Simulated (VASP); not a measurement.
Here is the system:

```
CELL_PARAMETERS angstrom
      1.54592    -2.67762     0.00000
      1.54592     2.67762     0.00000
      0.00000     0.00000     4.95145
ATOMIC_POSITIONS crystal
  Al 0.66667 0.33333 0.50007
  Al 0.33333 0.66667 0.00007
  N  0.66667 0.33333 0.88193
  N  0.33333 0.66667 0.38193
```

Computed with LDA (Ceperley-Alder, Perdew-Zunger), VASP's LDA PAW potentials (set 64) (plane waves; VASP). Settings: 600 eV cut-off, 12×12×6 Γ-centred mesh, Gaussian smearing of 0.050 eV, potentials Al N.

Each row applies one change to this cell, which was relaxed at other settings and keeps the small stress of the first row; at a fixed cut-off the stress holds a Pulay part, so it need not integrate to ΔE exactly. Stress is in GPa, positive when the cell is compressed; gaps are those on the k-mesh, and 0.00 means metallic.

| change | ΔE (meV/atom) | σxx | σyy | σzz | largest shear component, with its sign (GPa) | gap (eV) |
|---|---|---|---|---|---|---|
| none | 0.0 | -0.17 | -0.17 | -0.32 | 0.00 | 4.39 |
| biaxial strain of +0.5 % in the xy plane with the ions relaxed | 0.9 | -2.83 | -2.83 | -1.41 | 0.00 | 4.28 |
| biaxial strain of -0.5 % in the xy plane with the ions relaxed | 0.9 | 2.59 | 2.59 | 0.83 | 0.00 | 4.51 |
| biaxial strain of +1.0 % in the xy plane with the ions relaxed | 3.4 | -5.37 | -5.37 | -2.45 | 0.00 | 4.17 |
| biaxial strain of -1.0 % in the xy plane with the ions relaxed | 3.5 | 5.47 | 5.47 | 2.04 | 0.00 | 4.63 |
| biaxial strain of +1.5 % in the xy plane with the ions relaxed | 7.5 | -7.79 | -7.79 | -3.44 | 0.00 | 4.05 |
| biaxial strain of -1.5 % in the xy plane with the ions relaxed | [?] | [?] | [?] | [?] | [?] | [?] |
| biaxial strain of +2.0 % in the xy plane with the ions relaxed | 13.3 | -10.11 | -10.11 | -4.38 | 0.00 | 3.94 |
| biaxial strain of -2.0 % in the xy plane with the ions relaxed | 14.5 | 11.61 | 11.61 | 4.62 | 0.00 | 4.87 |
| biaxial strain of +2.5 % in the xy plane with the ions relaxed | 20.5 | -12.33 | -12.33 | -5.28 | 0.00 | 3.84 |
| biaxial strain of -2.5 % in the xy plane with the ions relaxed | 22.9 | 14.87 | 14.87 | 6.02 | 0.00 | 4.92 |
| biaxial strain of +3.0 % in the xy plane with the ions relaxed | [?] | [?] | [?] | [?] | [?] | [?] |
| biaxial strain of -3.0 % in the xy plane with the ions relaxed | 33.3 | 18.26 | 18.26 | 7.48 | 0.00 | 4.87 |

What belongs in the gaps?

- biaxial strain of -1.5 % in the xy plane with the ions relaxed, ΔE (meV/atom): 8.1
- biaxial strain of -1.5 % in the xy plane with the ions relaxed, σxx: 8.48
- biaxial strain of -1.5 % in the xy plane with the ions relaxed, σyy: 8.48
- biaxial strain of -1.5 % in the xy plane with the ions relaxed, σzz: 3.30
- biaxial strain of -1.5 % in the xy plane with the ions relaxed, largest shear component, with its sign (GPa): 0.00
- biaxial strain of -1.5 % in the xy plane with the ions relaxed, gap (eV): 4.75
- biaxial strain of +3.0 % in the xy plane with the ions relaxed, ΔE (meV/atom): 29.2
- biaxial strain of +3.0 % in the xy plane with the ions relaxed, σxx: -14.44
- biaxial strain of +3.0 % in the xy plane with the ions relaxed, σyy: -14.44
- biaxial strain of +3.0 % in the xy plane with the ions relaxed, σzz: -6.14
- biaxial strain of +3.0 % in the xy plane with the ions relaxed, largest shear component, with its sign (GPa): 0.00
- biaxial strain of +3.0 % in the xy plane with the ions relaxed, gap (eV): 3.73

Failed runs are left out, and for metals the shear rows, which the mesh's noise covers.

The compound is AlN in the wurtzite structure.
